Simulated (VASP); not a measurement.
# Sn3Pd (Pm-3m) in VASP: relaxation of cell and atoms with PBE

Aim: the relaxation of cell and atoms of Sn3Pd with PBE.

Program: VASP 6.6.1. These are calculated values, not measurements. Logs are shortened: lines on timing, memory, paths and dates and some standing lists are left out, and cuts for length are marked.

### 1 The cell of the first run

It takes space group Pm-3m (No. 221, cubic). The conventional cell has a = 4.450 Å, b = 4.450 Å, c = 4.450 Å, α = 90.00°, β = 90.00°, γ = 90.00°. Pd (site symmetry m-3m) has 12 Sn at 3.15 Å within 4.1 Å. Within 4.1 Å of Sn (site symmetry 4/mmm) lie 4 Pd at 3.15 Å and 8 Sn at 3.15 Å.

### 2 Relaxation of cell and atoms, PBE

INCAR reads:

```
ALGO = Normal ; EDIFF = 1E-7
EDIFFG = -0.03 ; ENCUT = 500
GGA = PE ; GGA_COMPAT = F
IBRION = 2 ; ISIF = 3
ISMEAR = 1 ; LASPH = T
LCHARG = F ; LREAL = F
LWAVE = F ; NELM = 120
NELMIN = 4 ; NSW = 60
PREC = Accurate ; SIGMA = 0.1
```

KPOINTS reads:

```
k-points
0
Gamma
  10 10 10
```

POSCAR reads:

```
Sn3Pd
1.0
    4.4500000000      0.0000000000      0.0000000000
    0.0000000000      4.4500000000      0.0000000000
    0.0000000000      0.0000000000      4.4500000000
Pd Sn
1 3
Direct
    0.0000000000      0.0000000000      0.0000000000
    0.0000000000      0.5000000000      0.5000000000
    0.5000000000      0.0000000000      0.5000000000
    0.5000000000      0.5000000000      0.0000000000
```

Potentials or basis: VASP PAW PBE potentials, release 64 (Pd, Sn_d).

On the command line:

```console
$ cat potpaw_PBE.64/Pd/POTCAR potpaw_PBE.64/Sn_d/POTCAR > POTCAR
$ mpirun -np 1 vasp_std > vasp.out
```

OUTCAR:

```text
EDIFF = 1E-7
   EDIFFG = -0.03
   ENCUT = 500
   GGA = PE
   IBRION = 2
   ISIF = 3
   ISMEAR = 1
   LASPH = T
   LREAL = F
   NELM = 120
   NELMIN = 4
   NSW = 60
   PREC = Accurate

 ion  position               nearest neighbor table
   1  0.000  0.000  0.000-   2 3.15   3 3.15   4 3.15   2 3.15   3 3.15   2 3.15   4 3.15   2 3.15
                             3 3.15   4 3.15   3 3.15   4 3.15
   2  0.000  0.500  0.500-   1 3.15   3 3.15   4 3.15   1 3.15   4 3.15   1 3.15   3 3.15   1 3.15
                             3 3.15   4 3.15   4 3.15   3 3.15
   3  0.500  0.000  0.500-   1 3.15   2 3.15   4 3.15   1 3.15   4 3.15   2 3.15   4 3.15   4 3.15
                             1 3.15   2 3.15   1 3.15   2 3.15
   4  0.500  0.500  0.000-   1 3.15   2 3.15   3 3.15   2 3.15   3 3.15   1 3.15   3 3.15   3 3.15
                             1 3.15   2 3.15   2 3.15   1 3.15

  LATTYP: Found a simple cubic cell.
 ALAT       =     4.4500000000

  Lattice vectors:

 A1 = (   4.4500000000,   0.0000000000,   0.0000000000)
 A2 = (   0.0000000000,   4.4500000000,   0.0000000000)
 A3 = (   0.0000000000,   0.0000000000,   4.4500000000)

Analysis of symmetry for initial positions (statically):
=====================================================================
 Subroutine PRICEL returns:
 Original cell was already a primitive cell.

 Routine SETGRP: Setting up the symmetry group for a
 simple cubic supercell.

 Subroutine GETGRP returns: Found 48 space group operations
 (whereof 48 operations were pure point group operations)
 out of a pool of 48 trial point group operations.

The static configuration has the point symmetry O_h .

Analysis of symmetry for dynamics (positions and initial velocities):
=====================================================================
 Subroutine PRICEL returns:
 Original cell was already a primitive cell.

 Routine SETGRP: Setting up the symmetry group for a
 simple cubic supercell.

 Subroutine GETGRP returns: Found 48 space group operations
 (whereof 48 operations were pure point group operations)
 out of a pool of 48 trial point group operations.

The dynamic configuration has the point symmetry O_h .

 Subroutine INISYM returns: Found 48 space group operations
 (whereof 48 operations are pure point group operations),
 and found     1 'primitive' translations

----------------------------------------------------------------------------------------

                                     Primitive cell

  volume of cell :      88.1211

  direct lattice vectors                    reciprocal lattice vectors
     4.450000000  0.000000000  0.000000000     0.224719101  0.000000000  0.000000000
     0.000000000  4.450000000  0.000000000     0.000000000  0.224719101  0.000000000
     0.000000000  0.000000000  4.450000000     0.000000000  0.000000000  0.224719101

  length of vectors
     4.450000000  4.450000000  4.450000000     0.224719101  0.224719101  0.224719101

  position of ions in fractional coordinates (direct lattice)
     0.000000000  0.000000000  0.000000000
     0.000000000  0.500000000  0.500000000
     0.500000000  0.000000000  0.500000000
     0.500000000  0.500000000  0.000000000

  ion indices of the primitive-cell ions
   primitive index   ion index
                 1           1
                 2           2
                 3           3
                 4           4

----------------------------------------------------------------------------------------

 KPOINTS: k-points

Automatic generation of k-mesh.
 Grid dimensions read from file:
 generate k-points for:   10   10   10

 Generating k-lattice:

  Cartesian coordinates                     Fractional coordinates (reciprocal lattice)
     0.022471910  0.000000000  0.000000000     0.100000000  0.000000000  0.000000000
     0.000000000  0.022471910  0.000000000     0.000000000  0.100000000  0.000000000
     0.000000000  0.000000000  0.022471910     0.000000000  0.000000000  0.100000000

  Length of vectors
     0.022471910  0.022471910  0.022471910

  Shift w.r.t. Gamma in fractional coordinates (k-lattice)
     0.000000000  0.000000000  0.000000000

 Subroutine IBZKPT returns following result:
 ===========================================

 Found     56 irreducible k-points:

 Following reciprocal coordinates:
            Coordinates               Weight
  0.000000  0.000000  0.000000      1.000000
  0.100000  0.000000  0.000000      6.000000
  0.200000  0.000000  0.000000      6.000000
  0.300000  0.000000  0.000000      6.000000
  0.400000  0.000000  0.000000      6.000000
  0.500000  0.000000  0.000000      3.000000
[... 16 lines left out ...]
  0.200000  0.100000  0.100000     24.000000
  0.300000  0.100000  0.100000     24.000000
 [... further k-points ...]
   k-points           NKPTS =     56   k-points in BZ     NKDIM =     56   number of bands    NBANDS=     31
   number of dos      NEDOS =    301   number of ions     NIONS =      4
   total plane-waves  NPLWV =  32768
   dimension x,y,z NGX =    32 NGY =   32 NGZ =   32
   dimension x,y,z NGXF=    64 NGYF=   64 NGZF=   64
   ions per type =               1   3
   NGX,Y,Z   is equivalent  to a cutoff of  11.95, 11.95, 11.95 a.u.
   NGXF,Y,Z  is equivalent  to a cutoff of  23.91, 23.91, 23.91 a.u.
 SYSTEM =  unknown system
   PREC   = accura    normal or accurate (medium, high low for compatibility)
   ISTART =      0    job   : 0-new  1-cont  2-samecut
   ICHARG =      2    charge: 1-file 2-atom 10-const
   ISPIN  =      1    spin polarized calculation?
   LNONCOLLINEAR =      F non collinear calculations
   LSORBIT =      F    spin-orbit coupling
   LASPH  =      T    aspherical Exc in radial PAW
   ENCUT  =  500.0 eV  36.75 Ry    6.06 a.u.   8.11  8.11  8.11*2*pi/ulx,y,z
   NELM   =    120;   NELMIN=  4; NELMDL= -5     # of ELM steps
   EDIFF  = 0.1E-06   stopping-criterion for ELM
   LREAL  =      F    real-space projection
   EDIFFG = -.3E-01   stopping-criterion for IOM
   NSW    =     60    number of steps for IOM
   IBRION =      2    ionic relax: 0-MD 1-quasi-New 2-CG
   NFREE  =      1    steps in history (QN), initial steepest desc. (CG)
   ISIF   =      3    stress and relaxation
   ISYM   =      2    0-nonsym 1-usesym 2-fastsym
   POTIM  = 0.5000    time-step for ionic-motion
   TEBEG  =    0.0;   TEEND  =   0.0 temperature during run
   PSTRESS=    0.0 pullay stress
   NELECT =      52.0000    total number of electrons
   NUPDOWN=      -1.0000    fix difference up-down
   EMIN   =  10.00;   EMAX   =-10.00  energy-range for DOS
   EFERMI =   0.00;   METHOD = LEGACY
   ISMEAR =     1;   SIGMA  =   0.10  broadening in eV -4-tet -1-fermi 0-gaus
   EFERMI_NEDOS =   21; number of points for ismear=-14 and -15
   IALGO  =     38    algorithm
   IMIX   =      4    mixing-type and parameters
     AMIX     =   0.40;   BMIX     =  1.00
     AMIX_MAG =   1.60;   BMIX_MAG =  1.00
  volume/ion in A,a.u.               =      22.03       148.67
  Fermi-wavevector in a.u.,A,eV,Ry     =   1.373144  2.594865 25.654100  1.885523
  Thomas-Fermi vector in A             =   2.498687
   LORBIT       =      0    0 simple, 1 ext, 2 COOP (PROOUT), +10 PAW based schemes
   GGA     = PE    functional components
   LHFCALC =     F    Hartree Fock is set to
   AEXX    =    0.0000 exact exchange contribution
   IVDW    =     0    specifies the selected vdW correction
   LEPSILON=     F    determine dielectric tensor
   LRPA    =     F    only Hartree local field effects (RPA)
 conjugate gradient relaxation of ions
 non-spin polarized calculation
 Methfessel and Paxton  Order N= 1 SIGMA  =   0.10
  energy-cutoff  :      500.00
  volume of cell :       88.12
 maximum number of plane-waves:      2284
   NGX = 17   NGY = 17   NGZ = 17

--------------------------------------- Ionic step        1  -------------------------------------------

 number of electron      51.9999980 magnetization

 Free energy of the ion-electron system (eV)
  ---------------------------------------------------
  ext. energy  EPLUGINS =         0.00000000
  ---------------------------------------------------
  free energy    TOTEN  =       -16.78185350 eV

  energy without entropy =      -16.78084159  energy(sigma->0) =      -16.78151620

------------------------ aborting loop because EDIFF is reached ----------------------------------------

  FORCE on cell =-STRESS in cart. coord.  units (eV):
  Direction    XX          YY          ZZ          XY          YZ          ZX
  --------------------------------------------------------------------------------------
  -------------------------------------------------------------------------------------
  Total        2.7469936      2.7469936      2.7469936      0.0000000      0.0000000     -0.0000000
  in kB       49.9445600     49.9445600     49.9445600      0.0000000      0.0000000     -0.0000000
  external PRESSURE =      49.9445600 kB  Pullay stress =       0.0000000 kB

 VOLUME and BASIS-vectors are now :
 -----------------------------------------------------------------------------
  energy-cutoff  :      500.00
  volume of cell :       88.12
      direct lattice vectors                 reciprocal lattice vectors
     4.450000000  0.000000000  0.000000000     0.224719101  0.000000000  0.000000000
     0.000000000  4.450000000  0.000000000     0.000000000  0.224719101  0.000000000
     0.000000000  0.000000000  4.450000000     0.000000000  0.000000000  0.224719101
[... 39 lines left out ...]
 POSITION                                       TOTAL-FORCE (eV/Angst)
 -----------------------------------------------------------------------------------
      0.00000      0.00000      0.00000         0.000000      0.000000      0.000000
      0.00000      2.29872      2.29872        -0.000000      0.000000      0.000000
      2.29872      0.00000      2.29872         0.000000     -0.000000      0.000000
      2.29872      2.29872      0.00000         0.000000      0.000000      0.000000
 -----------------------------------------------------------------------------------
    total drift:                                0.000000     -0.000000     -0.000000

  FREE ENERGIE OF THE ION-ELECTRON SYSTEM (eV)
  ---------------------------------------------------
  free  energy   TOTEN  =       -16.8567666131 eV

  energy  without entropy=      -16.8556450964  energy(sigma->0) =      -16.85639277

--------------------------------------- Ionic step        3  -------------------------------------------

 number of electron      52.0000037 magnetization

 Free energy of the ion-electron system (eV)
  ---------------------------------------------------
  ext. energy  EPLUGINS =         0.00000000
  ---------------------------------------------------
  free energy    TOTEN  =       -16.87210854 eV

  energy without entropy =      -16.86968810  energy(sigma->0) =      -16.87130173

 E-fermi :   8.6214     XC(G=0): -10.9121

 val. band max:        8.6051347778   @ k =   0.3000   0.1000   0.1000
 cond. band min:       8.6362457368   @ k =   0.3000   0.2000   0.1000
 fundamental gap:      0.0311109590
 Fermi energy:         8.6214423358

 k-point     1 :       0.0000    0.0000    0.0000
  band No.  band energies     occupation
      1     -13.0549      2.00000
      2     -13.0549      2.00000
      3     -13.0549      2.00000
      4     -13.0281      2.00000
      5     -12.9288      2.00000
      6     -12.9288      2.00000
[... 805 lines left out ...]
     30      11.6587      0.00000
     31      12.1760      0.00000

 [... further k-points ...]

------------------------ aborting loop because EDIFF is reached ----------------------------------------

  FORCE on cell =-STRESS in cart. coord.  units (eV):
  Direction    XX          YY          ZZ          XY          YZ          ZX
  --------------------------------------------------------------------------------------
  -------------------------------------------------------------------------------------
  Total        0.0188229      0.0188229      0.0188229      0.0000000      0.0000000     -0.0000000
  in kB        0.3197390      0.3197390      0.3197390      0.0000000      0.0000000     -0.0000000
  external PRESSURE =       0.3197390 kB  Pullay stress =       0.0000000 kB

 VOLUME and BASIS-vectors are now :
 -----------------------------------------------------------------------------
  energy-cutoff  :      500.00
  volume of cell :       94.32
      direct lattice vectors                 reciprocal lattice vectors
     4.551984122  0.000000000 -0.000000000     0.219684422 -0.000000000 -0.000000000
     0.000000000  4.551984122  0.000000000    -0.000000000  0.219684422 -0.000000000
     0.000000000  0.000000000  4.551984122     0.000000000 -0.000000000  0.219684422

 POSITION                                       TOTAL-FORCE (eV/Angst)
 -----------------------------------------------------------------------------------
      0.00000      0.00000      0.00000         0.000000      0.000000      0.000000
      0.00000      2.27599      2.27599        -0.000000      0.000000      0.000000
      2.27599      0.00000      2.27599         0.000000     -0.000000      0.000000
      2.27599      2.27599      0.00000         0.000000      0.000000      0.000000
 -----------------------------------------------------------------------------------
    total drift:                                0.000000     -0.000000     -0.000000

  FREE ENERGIE OF THE ION-ELECTRON SYSTEM (eV)
  ---------------------------------------------------
  free  energy   TOTEN  =       -16.8721085401 eV

  energy  without entropy=      -16.8696880984  energy(sigma->0) =      -16.87130173

 reached required accuracy - stopping structural energy minimisation
```

Wall time 6.9 min (1 thread of AMD EPYC 9755, shared host); peak memory 0.23 GiB.

Results:

* Free energy: -16.8721 eV
* Relaxed volume: 23.58 Å³/atom
* Relaxed cell: a = 4.552 Å, b = 4.552 Å, c = 4.552 Å, α = 90.00°, β = 90.00°, γ = 90.00°
* Space group after relaxing (to 0.1 Å): Pm-3m (No. 221)
* Energy gained by relaxing: 22.6 meV/atom
* Ionic steps: 3
* Pressure after relaxing: 0.0 GPa
* Band gap on the k mesh: zero (bands 26 and 27 overlap by 1.92 eV)

Step by step:
```
step  energy change (eV)  largest force (eV/Å)  pressure (GPa)  volume (Å³)
   1              0.0000                0.0000            4.99        88.12
   2             -0.0749                0.0000           -1.71        97.17
   3             -0.0903                0.0000            0.03        94.32
```

Final structure:
```
CELL_PARAMETERS angstrom
4.55198 0.00000 0.00000
0.00000 4.55198 0.00000
0.00000 0.00000 4.55198
ATOMIC_POSITIONS crystal
Pd 0.00000 0.00000 0.00000
Sn 0.00000 0.50000 0.50000
Sn 0.50000 0.00000 0.50000
Sn 0.50000 0.50000 0.00000
```

Caveat: spin-orbit coupling is left out, which moves the levels of the heavy elements.

The gap in the log of VASP goes by the Fermi energy; the results here count the filled bands.